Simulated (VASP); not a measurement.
**YSb in VASP: how settings move the LDA relaxation**

Aim: see what changed inputs do to the LDA relaxation of YSb built on the zincblende prototype. This is a trial cell built on a prototype, not taken from a measured structure, and it needn't be the compound's ground state.

Program: VASP 6.6.1. PAW datasets, plane waves. Simulation only: spin-unpolarised, and no claim that this is the phase found in nature.

## Step 1: The system as given

The cell comes from an earlier relaxation with PBE in another program.

The symmetry is F-43m (No. 216, cubic); a = 6.953 Å in the conventional setting, 42.02 Å³ an atom. Near Y stand 4 Sb at 3.01 Å; near Sb stand 4 Y at 3.01 Å.

The structure in full:

```xyz
2
Lattice="0.0000 3.4766 3.4766 3.4766 0.0000 3.4766 3.4766 3.4766 0.0000" Properties=species:S:1:pos:R:3 pbc="T T T"
Y     0.0000    0.0000    0.0000
Sb    1.7383    1.7383    1.7383
```

The LDA run on sound settings gave: energy (σ→0) -12.8777 eV, final volume 39.280 Å³/atom.

## Step 2: Try 1

File INCAR:

```
ENCUT = 600.000000
SIGMA = 0.020000
EDIFF = 1.00e-07
EDIFFG = -5.00e-03
GGA = CA
PREC = Accurate
IBRION = 2
ISIF = 3
ISMEAR = -1
NBANDS = 15
NSW = 40
LASPH = .TRUE.
LCHARG = .FALSE.
LWAVE = .FALSE.
LREAL = .FALSE.
AMIX = 0.2
BMIX = 0.0001
ALGO = All
NELM = 96
```

File KPOINTS:

```
KPOINTS created by Atomic Simulation Environment
0
Gamma
6 6 6
0 0 0
```

File POSCAR:

```
Y  Sb
 1.0000000000000000
     0.0000000000000000    3.4765685986785990    3.4765685986785990
     3.4765685986785990   -0.0000000000000000    3.4765685986785990
     3.4765685986785990    3.4765685986785990    0.0000000000000000
 Y   Sb
   1   1
Cartesian
 -0.0000000000000000  0.0000000000000000  0.0000000000000000
  1.7382842993392995  1.7382842993392995  1.7382842993392995
```

The run uses the recommended LDA PAW datasets (16 valence electrons a neutral cell).

Run with:

```
$ mpirun -np 1 vasp_std
```

Printed to the terminal (iteration lines stand in OSZICAR):

```text
POSCAR found type information on POSCAR Y Sb
 POSCAR found :  2 types and       2 ions
 LDA part: xc-table for (Slater(with rela. corr.)+CA(PZ))
 , standard interpolation
 POSCAR, INCAR and KPOINTS ok, starting setup
 FFT: planning ... GRIDC
 FFT: planning ... GRID_SOFT
 FFT: planning ... GRID
 WAVECAR not read
 entering main loop
 gam= 0.000 g(H,U,f)=  0.392E+01 0.175E+01 0.361E-10 ort(H,U,f) = 0.000E+00 0.000E+00 0.000E+00
 gam= 0.000 trial= 0.400  step=  0.5116 mean=  0.4000
 gam= 0.172 g(H,U,f)=  0.852E+00 0.124E+00 0.272E-12 ort(H,U,f) =-0.749E+00 0.525E+00 0.112E-11
 gam= 0.172 trial= 0.411  step=  0.4141 mean=  0.4112
 gam= 0.247 g(H,U,f)=  0.226E+00 0.153E-01 0.206E-13 ort(H,U,f) =-0.822E-01 0.763E-01 0.889E-13
 gam= 0.247 trial= 0.411  step=  0.4622 mean=  0.4115
 gam= 0.327 g(H,U,f)=  0.763E-01 0.253E-02 0.776E-14 ort(H,U,f) =-0.146E-01 0.140E-01 0.753E-13
 gam= 0.327 trial= 0.417  step=  0.4294 mean=  0.4165
 gam= 0.209 g(H,U,f)=  0.159E-01 0.529E-03 0.107E-15 ort(H,U,f) =-0.280E-02 0.281E-02 0.297E-15
 gam= 0.209 trial= 0.418  step=  0.4907 mean=  0.4178
 gam= 0.317 g(H,U,f)=  0.510E-02 0.125E-03 0.155E-15 ort(H,U,f) =-0.395E-03 0.396E-03 0.205E-15
 gam= 0.317 trial= 0.425  step=  0.4488 mean=  0.4251
 gam= 0.252 g(H,U,f)=  0.129E-02 0.221E-04 0.481E-16 ort(H,U,f) =-0.581E-04 0.572E-04 0.124E-15
[... 43 lines left out ...]
 gam= 0.230 trial= 0.544  step=  0.6325 mean=  0.5439
 gam= 0.234 g(H,U,f)=  0.155E-05 0.110E-06 0.773E-20 ort(H,U,f) =-0.301E-06 0.301E-06 0.186E-18
 gam= 0.234 trial= 0.553  step=  0.6538 mean=  0.5528
 gam= 0.238 g(H,U,f)=  0.360E-06 0.366E-07 0.513E-20 ort(H,U,f) =-0.562E-07 0.561E-07-0.423E-19
 gam= 0.238 trial= 0.563  step=  0.7281 mean=  0.5629
 gam= 0.248 g(H,U,f)=  0.867E-07 0.118E-07 0.109E-19 ort(H,U,f) =-0.181E-07 0.182E-07-0.735E-20
 gam= 0.248 trial= 0.579  step=  0.7405 mean=  0.5794
 gam= 0.243 g(H,U,f)=  0.204E-07 0.348E-08 0.975E-20 ort(H,U,f) =-0.536E-08 0.540E-08 0.867E-20
 gam= 0.243 trial= 0.596  step=  0.7422 mean=  0.5955
 final diagonalization occupied
 trial-energy change:   -0.036129  1 .order   -0.032706   -0.125674    0.060263
 bond charge predicted
 wavefunctions rotated
 gam= 0.000 g(H,U,f)=  0.229E+00 0.828E-02 0.115E-14 ort(H,U,f) = 0.000E+00 0.000E+00 0.000E+00
 gam= 0.000 trial= 0.610  step=  0.4624 mean=  0.6102
 gam= 0.241 g(H,U,f)=  0.446E-01 0.126E-01 0.481E-12 ort(H,U,f) =-0.928E-02 0.952E-02 0.349E-12
 gam= 0.241 trial= 0.595  step=  0.4926 mean=  0.5954
 gam= 0.342 g(H,U,f)=  0.145E-01 0.502E-02 0.714E-13 ort(H,U,f) =-0.900E-02 0.903E-02 0.964E-13
 gam= 0.342 trial= 0.585  step=  0.4607 mean=  0.5851
 gam= 0.362 g(H,U,f)=  0.557E-02 0.151E-02 0.714E-14 ort(H,U,f) =-0.413E-02 0.413E-02 0.178E-13
 gam= 0.362 trial= 0.573  step=  0.5268 mean=  0.5727
 gam= 0.301 g(H,U,f)=  0.190E-02 0.236E-03 0.182E-15 ort(H,U,f) =-0.111E-02 0.111E-02 0.142E-14
 gam= 0.301 trial= 0.568  step=  0.4858 mean=  0.5681
 gam= 0.331 g(H,U,f)=  0.666E-03 0.396E-04
```

OSZICAR:

```text
N       E                     dE             d eps       ncg     rms           ort
DAV:   1     0.606977305844E+02    0.60698E+02   -0.81348E+03   240   0.108E+03
DAV:   2    -0.974862584315E+01   -0.70446E+02   -0.65468E+02   240   0.199E+02
DAV:   3    -0.139336229270E+02   -0.41850E+01   -0.41231E+01   240   0.363E+01
DAV:   4    -0.140870030040E+02   -0.15338E+00   -0.15302E+00   240   0.700E+00
DAV:   5    -0.140911629851E+02   -0.41600E-02   -0.41596E-02   240   0.105E+00
SDA:   6    -0.111272457726E+02    0.29639E+01   -0.41596E-02   240   0.567E+01   0.000E+00
CGA:   7    -0.125602589720E+02   -0.14330E+01   -0.14498E+01   240   0.977E+00  -0.224E+00
CGA:   8    -0.127544913768E+02   -0.19423E+00   -0.19425E+00   240   0.241E+00  -0.597E-02
CGA:   9    -0.128098626505E+02   -0.55371E-01   -0.55393E-01   240   0.788E-01  -0.578E-03
CGA:  10    -0.128267454000E+02   -0.16883E-01   -0.16883E-01   240   0.165E-01   0.118E-04
CGA:  11    -0.128307847407E+02   -0.40393E-02   -0.40393E-02   240   0.522E-02   0.791E-06
CGA:  12    -0.128319568698E+02   -0.11721E-02   -0.11721E-02   240   0.132E-02  -0.916E-06
CGA:  13    -0.128323007428E+02   -0.34387E-03   -0.34389E-03   240   0.389E-03  -0.252E-06
CGA:  14    -0.128324155090E+02   -0.11477E-03   -0.11477E-03   240   0.114E-03  -0.771E-07
CGA:  15    -0.128324483580E+02   -0.32849E-04   -0.32850E-04   240   0.322E-04  -0.194E-07
CGA:  16    -0.128324584099E+02   -0.10052E-04   -0.10052E-04   240   0.845E-05  -0.399E-08
CGA:  17    -0.128324609571E+02   -0.25472E-05   -0.25473E-05   240   0.211E-05  -0.897E-09
CGA:  18    -0.128324616216E+02   -0.66453E-06   -0.66443E-06   240   0.504E-06   0.734E-09
CGA:  19    -0.128324617824E+02   -0.16077E-06   -0.16078E-06   240   0.108E-06  -0.495E-10
CGA:  20    -0.128324618188E+02   -0.36443E-07   -0.36426E-07   240   0.273E-07   0.279E-12
   1 F= -.12832462E+02 E0= -.12832462E+02  d E =-.128325E+02
       N       E                     dE             d eps       ncg     rms           ort
SDA:   1    -0.120096159796E+02    0.82285E+00    0.00000E+00   240   0.255E+01   0.000E+00
CGA:   2    -0.126062869289E+02   -0.59667E+00   -0.59519E+00   240   0.665E+00  -0.149E-01
CGA:   3    -0.127765425173E+02   -0.17026E+00   -0.17022E+00   240   0.248E+00  -0.123E-02
CGA:   4    -0.128352741569E+02   -0.58732E-01   -0.58716E-01   240   0.927E-01  -0.287E-03
CGA:   5    -0.128595679162E+02   -0.24294E-01   -0.24294E-01   240   0.260E-01  -0.365E-05
CGA:   6    -0.128659870786E+02   -0.64192E-02   -0.64194E-02   240   0.831E-02  -0.674E-06
CGA:   7    -0.128678897154E+02   -0.19026E-02   -0.19027E-02   240   0.192E-02  -0.922E-06
CGA:   8    -0.128683933166E+02   -0.50360E-03   -0.50360E-03   240   0.502E-03  -0.207E-06
CGA:   9    -0.128685398071E+02   -0.14649E-03   -0.14649E-03   240   0.130E-03  -0.389E-07
CGA:  10    -0.128685774678E+02   -0.37661E-04   -0.37661E-04   240   0.310E-04  -0.115E-07
CGA:  11    -0.128685873980E+02   -0.99302E-05   -0.99303E-05   240   0.712E-05  -0.195E-08
CGA:  12    -0.128685896493E+02   -0.22514E-05   -0.22513E-05   240   0.166E-05   0.128E-09
CGA:  13    -0.128685901931E+02   -0.54381E-06   -0.54381E-06   240   0.396E-06  -0.244E-10
CGA:  14    -0.128685903375E+02   -0.14435E-06   -0.14433E-06   240   0.985E-07   0.735E-10
CGA:  15    -0.128685903740E+02   -0.36477E-07   -0.36472E-07   240   0.239E-07   0.449E-10
   2 F= -.12868590E+02 E0= -.12868590E+02  d E =-.361286E-01
       N       E                     dE             d eps       ncg     rms           ort
SDA:   1    -0.128019615984E+02    0.66629E-01    0.00000E+00   240   0.237E+00   0.000E+00
CGA:   2    -0.128566467156E+02   -0.54685E-01   -0.54762E-01   240   0.572E-01   0.237E-03
CGA:   3    -0.128707337398E+02   -0.14087E-01   -0.14090E-01   240   0.195E-01   0.248E-04
CGA:   4    -0.128752349125E+02   -0.45012E-02   -0.45017E-02   240   0.708E-02   0.315E-05
CGA:   5    -0.128771003500E+02   -0.18654E-02   -0.18654E-02   240   0.213E-02  -0.122E-05
CGA:   6    -0.128776187099E+02   -0.51836E-03   -0.51834E-03   240   0.706E-03  -0.151E-06
CGA:   7    -0.128777786064E+02   -0.15990E-03   -0.15989E-03   240   0.159E-03  -0.176E-07
CGA:   8    -0.128778196399E+02   -0.41033E-04   -0.41033E-04   240   0.402E-04  -0.358E-08
CGA:   9    -0.128778310616E+02   -0.11422E-04   -0.11422E-04   240   0.104E-04  -0.101E-08
CGA:  10    -0.128778340708E+02   -0.30092E-05   -0.30092E-05   240   0.253E-05  -0.196E-09
CGA:  11    -0.128778348752E+02   -0.80440E-06   -0.80440E-06   240   0.597E-06   0.410E-10
CGA:  12    -0.128778350636E+02   -0.18836E-06   -0.18835E-06   240   0.138E-06   0.164E-10
CGA:  13    -0.128778351075E+02   -0.43951E-07   -0.43952E-07   240   0.319E-07   0.251E-10
   3 F= -.12877835E+02 E0= -.12877835E+02  d E =-.453733E-01
```

OUTCAR, selected sections:

```text
k-points           NKPTS =     16   k-points in BZ     NKDIM =     16   number of bands    NBANDS=     15

   NELECT =      16.0000    total number of electrons

   dimension x,y,z NGX =    40 NGY =   40 NGZ =   40
   dimension x,y,z NGXF=    80 NGYF=   80 NGZF=   80

  energy-cutoff  :      600.00
  volume of cell :       78.56
      direct lattice vectors                 reciprocal lattice vectors
     0.000000000  3.399305577  3.399305577    -0.147088865  0.147088865  0.147088865
     3.399305577  0.000000000  3.399305577     0.147088865 -0.147088865  0.147088865
     3.399305577  3.399305577  0.000000000     0.147088865  0.147088865 -0.147088865

 k-points in reciprocal lattice and weights: KPOINTS created by Atomic Simulation Env
   0.00000000  0.00000000  0.00000000       0.005
   0.16666667  0.00000000  0.00000000       0.037
   0.33333333  0.00000000  0.00000000       0.037
   0.50000000  0.00000000  0.00000000       0.019
   0.16666667  0.16666667  0.00000000       0.028
   0.33333333  0.16666667  0.00000000       0.111
   0.50000000  0.16666667  0.00000000       0.111
  -0.33333333  0.16666667  0.00000000       0.111
[... 8 more k-points ...]

 E-fermi :   2.4573

 k-point     1 :       0.0000    0.0000    0.0000
  band No.  band energies     occupation
      1     -40.1104      2.00000
      2     -20.2151      2.00000
      3     -20.2151      2.00000
      4     -20.2151      2.00000
      5      -6.2467      2.00000
      6       1.2602      2.00000
      7       1.2602      2.00000
      8       1.2602      2.00000
      9       4.5976      0.00000
     10       4.5976      0.00000
     11       4.7259      0.00000
     12       8.2351      0.00000
     13       8.2354      0.00000
     14       8.2354      0.00000
     15       9.2909      0.00000

 k-point     2 :       0.1667    0.0000    0.0000
  band No.  band energies     occupation
      1     -40.1099      2.00000
      2     -20.2267      2.00000
      3     -20.2167      2.00000
      4     -20.2167      2.00000
      5      -6.1022      2.00000
      6       0.8209      2.00000
      7       1.3376      2.00000
      8       1.3376      2.00000
      9       4.4992      0.00000
     10       4.4992      0.00000
     11       5.5288      0.00000
     12       7.1320      0.00000
     13       8.0747      0.00000
     14       8.0747      0.00000
     15       8.7195      0.00000

 k-point     3 :       0.3333    0.0000    0.0000
  band No.  band energies     occupation
      1     -40.1090      2.00000
      2     -20.2497      2.00000
      3     -20.2201      2.00000
      4     -20.2201      2.00000
      5      -5.7935      2.00000
      6       0.2548      2.00000
      7       1.4651      2.00000
      8       1.4651      2.00000
      9       4.5775      0.00000
     10       4.5775      0.00000
     11       5.3532      0.00000
     12       6.5678      0.00000
     13       7.0671      0.00000
     14       7.0671      0.00000
     15       9.1055      0.00000

[... the tables of k-points 4 to 16 left out ...]

  Total        0.0003577      0.0003577      0.0003577      0.0000000      0.0000000      0.0000000
  in kB        0.0072956      0.0072956      0.0072956      0.0000000      0.0000000      0.0000000
  external PRESSURE =       0.0072956 kB  Pullay stress =       0.0000000 kB

 POSITION                                       TOTAL-FORCE (eV/Angst)
 -----------------------------------------------------------------------------------
      0.00000      0.00000      0.00000        -0.000000     -0.000000     -0.000000
      1.69965      1.69965      1.69965         0.000000      0.000000      0.000000
 -----------------------------------------------------------------------------------
    total drift:                               -0.000000     -0.000000      0.000000

  FREE ENERGIE OF THE ION-ELECTRON SYSTEM (eV)
  ---------------------------------------------------
  free  energy   TOTEN  =       -12.8778351075 eV

  energy  without entropy=      -12.8778351075  energy(sigma->0) =      -12.87783511
```

CONTCAR

```
Y  Sb
   1.00000000000000
     0.0000000000000000    3.3993055768022948    3.3993055768022948
     3.3993055768022948    0.0000000000000000    3.3993055768022948
     3.3993055768022948    3.3993055768022948    0.0000000000000000
  Y               Sb
     1     1
Direct
     0.0000000000000000    0.0000000000000000    0.0000000000000000
     0.2500000000000000    0.2500000000000000    0.2500000000000000

  0.00000000E+00  0.00000000E+00  0.00000000E+00
  0.00000000E+00  0.00000000E+00  0.00000000E+00
```

Run time: 68 s. Hardware: 1 MPI rank of Intel Xeon Platinum 8488C, shared host; peak memory 0.25 GiB.

Step by step:

| step | energy change (meV/atom) | largest force (eV/Å) | pressure (GPa) | volume (Å³/atom) |
| --- | --- | --- | --- | --- |
| 1 | 0.0 | 0.0000 | -2.51 | 42.020 |
| 2 | -18.1 | 0.0000 | 1.33 | 38.139 |
| 3 | -22.7 | 0.0000 | 0.00 | 39.280 |

Changed: AMIX = 0.2, BMIX = 0.0001, ALGO = All, NELM = 96. VASP runs to the end. Against the reference the energy moves by -0.1 meV/atom. The route differs and the result agrees.

## Step 3: All runs together

| run | changed | ending | energy change (meV/atom) | volume (Å³/atom) | electronic steps | time | usable |
| --- | --- | --- | --- | --- | --- | --- | --- |
| ref. | – | converged | 0 | 39.280 | – | – | yes |
| 1 | AMIX = 0.2, BMIX = 0.0001, ALGO = All, NELM = 96 | converged | -0.1 | 39.280 | 48 | 68 s | yes |

The altered input gave usable results. «AMIX = 0.2, BMIX = 0.0001, ALGO = All, NELM = 96» moves the energy by -0.1 meV/atom.
